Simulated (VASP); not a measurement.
Method: PBE GGA, VASP's PBE PAW potentials (set 64) (plane waves; VASP).

VASP ran on this input.

KPOINTS:
```
Automatic mesh
0
Gamma
15 15 8
0 0 0
```

INCAR:
```
# general
SYSTEM =Co
PREC   =Accurate
ENCUT  =400   # plane-wave cut-off (eV)
LREAL  =.FALSE.   # projection in real space or not
LASPH  =.TRUE.

# electronic loop
EDIFF  =1E-6
NELM   =100   # most electronic steps
ALGO   =Normal   # blocked Davidson
LMAXMIX=4   # l cut-off of mixed one-centre charges

# smearing
ISMEAR =1   # Methfessel-Paxton
SIGMA  =0.1   # width (eV)

# functional
GGA    =PE   # PBE

# spin
ISPIN  =2   # spin-polarised
MAGMOM =1.8 -1.8

# ions
ISIF   =2   # forces and stress, cell fixed

# output
LWAVE  =.FALSE.
LCHARG =.FALSE.
LORBIT =10
```

POSCAR:
```
Co
8.30280
  0.1541769042  -0.2670422026   0.0000000000
  0.1541769042   0.2670422026   0.0000000000
  0.0000000000   0.0000000000   0.5000000000
Co
2
Cartesian
  0.1541769042   0.0890142456   0.1250000000
  0.1541769042  -0.0890142456   0.3750000000
```

POTCAR, in this order: Co (PBE.64 set). Program: vasp_std.

Output

OUTCAR:
```
 ion  position               nearest neighbor table
   1  0.333  0.667  0.250-   2 2.55   2 2.55   2 2.55   2 2.55   2 2.55   2 2.55
   2  0.667  0.333  0.750-   1 2.55   1 2.55   1 2.55   1 2.55   1 2.55   1 2.55
  LATTYP: Found a hexagonal cell.
 ALAT       =     2.5601997932
 C/A-ratio  =     1.6215140752
 Subroutine PRICEL returns:
 Original cell was already a primitive cell.
 Subroutine GETGRP returns: Found 24 space group operations
The static configuration has the point symmetry D_3d.
 The point group associated with its full space group is D_6h.
The dynamic configuration has the point symmetry D_3d.
The overall configuration has the point symmetry D_3d.
 Subroutine INISYM returns: Found 24 space group operations
 Subroutine IBZKPT returns following result:
 Found    135 irreducible k-points:

 Following reciprocal coordinates:
            Coordinates               Weight
  0.000000  0.000000  0.000000      1.000000
  0.066667 -0.000000  0.000000      6.000000
  0.133333 -0.000000  0.000000      6.000000
  0.200000 -0.000000  0.000000      6.000000
  0.266667 -0.000000  0.000000      6.000000
  0.333333  0.000000  0.000000      6.000000
  0.400000  0.000000  0.000000      6.000000
  0.466667  0.000000  0.000000      6.000000
  0.066667  0.066667  0.000000      6.000000
  0.133333  0.066667  0.000000     12.000000
  0.200000  0.066667  0.000000     12.000000
  0.266667  0.066667  0.000000     12.000000
  0.333333  0.066667  0.000000     12.000000
  0.400000  0.066667  0.000000     12.000000
  0.466667  0.066667  0.000000      6.000000
  0.133333  0.133333  0.000000      6.000000
  0.200000  0.133333  0.000000     12.000000
  0.266667  0.133333  0.000000     12.000000
  0.333333  0.133333  0.000000     12.000000
  0.400000  0.133333  0.000000     12.000000
  0.200000  0.200000  0.000000      6.000000
...
```

File OSZICAR:
```
       N       E                     dE             d eps       ncg     rms          rms(c)
DAV:   1     0.770316757523E+02    0.77032E+02   -0.73054E+03  7060   0.152E+03
DAV:   2    -0.136638588601E+02   -0.90696E+02   -0.85211E+02  7035   0.275E+02
DAV:   3    -0.159380898972E+02   -0.22742E+01   -0.21764E+01  7640   0.616E+01
DAV:   4    -0.159698306249E+02   -0.31741E-01   -0.31539E-01  9810   0.583E+00
DAV:   5    -0.159704723289E+02   -0.64170E-03   -0.64166E-03  8249   0.745E-01    0.137E+01
DAV:   6    -0.141189964713E+02    0.18515E+01   -0.21693E+01  7160   0.932E+01    0.799E+00
DAV:   7    -0.135001179399E+02    0.61888E+00   -0.33117E+00  7400   0.357E+01    0.282E+00
DAV:   8    -0.134807407834E+02    0.19377E-01   -0.20338E-02  9302   0.210E+00    0.125E+00
DAV:   9    -0.134697718845E+02    0.10969E-01   -0.57962E-03  9454   0.140E+00    0.385E-01
DAV:  10    -0.134677632142E+02    0.20087E-02   -0.10521E-03  9523   0.541E-01    0.709E-02
DAV:  11    -0.134677851748E+02   -0.21961E-04   -0.11135E-04  7715   0.164E-01    0.485E-02
DAV:  12    -0.134677865043E+02   -0.13295E-05   -0.28032E-06  7186   0.218E-02    0.263E-02
DAV:  13    -0.134677868971E+02   -0.39275E-06   -0.13775E-06  4530   0.216E-02
   1 F= -.13467787E+02 E0= -.13468304E+02  d E =0.154994E-02  mag=     0.0000
```

OUTCAR:
```
------------------------ aborting loop because EDIFF is reached ----------------------------------------
  FORCE on cell =-STRESS in cart. coord.  units (eV):
  Direction    XX          YY          ZZ          XY          YZ          ZX
  --------------------------------------------------------------------------------------
  Total       -2.8559426     -2.8559420     -2.0344673      0.0000000      0.0000000     -0.0000000
  in kB     -194.1722263   -194.1721845   -138.3210683      0.0000000      0.0000000     -0.0000000
  external PRESSURE =    -175.5551597 kB  Pullay stress =       0.0000000 kB
  volume of cell :       23.57
      direct lattice vectors                 reciprocal lattice vectors
     1.280100000 -2.217198000  0.000000000     0.390594485 -0.225509855  0.000000000
     1.280100000  2.217198000  0.000000000     0.390594485  0.225509855  0.000000000
     0.000000000  0.000000000  4.151400000     0.000000000  0.000000000  0.240882594
 POSITION                                       TOTAL-FORCE (eV/Angst)
 -----------------------------------------------------------------------------------
      1.28010      0.73907      1.03785        -0.000000     -0.000000      0.000000
      1.28010     -0.73907      3.11355         0.000000      0.000000      0.000000
 -----------------------------------------------------------------------------------
    total drift:                                0.000000      0.000009     -0.000029
  FREE ENERGIE OF THE ION-ELECTRON SYSTEM (eV)
  ---------------------------------------------------
  free  energy   TOTEN  =       -13.4677868971 eV

  energy  without entropy=      -13.4693368397  energy(sigma->0) =      -13.46830354

 total charge

# of ion       s       p       d       tot
------------------------------------------
    1        0.454   0.456   7.210   8.120
    2        0.454   0.456   7.210   8.120
--------------------------------------------------
tot          0.908   0.913  14.419  16.240

 magnetization (x)

# of ion       s       p       d       tot
------------------------------------------
    1        0.001   0.008   1.305   1.315
    2       -0.001  -0.008  -1.305  -1.315
--------------------------------------------------
tot          0.000   0.000  -0.000  -0.000
```
(Selected blocks of OUTCAR.)

The crystal is Co in the hcp structure, run here with antiparallel moments on its two atoms (antiferromagnetic); the ground state of hcp Co is ferromagnetic. The cell was not relaxed at this level and is stretched, as the negative pressure shows. The run is one of a series of settings (MAGMOM = 1.8 -1.8 against the base run), some of them coarse on purpose.
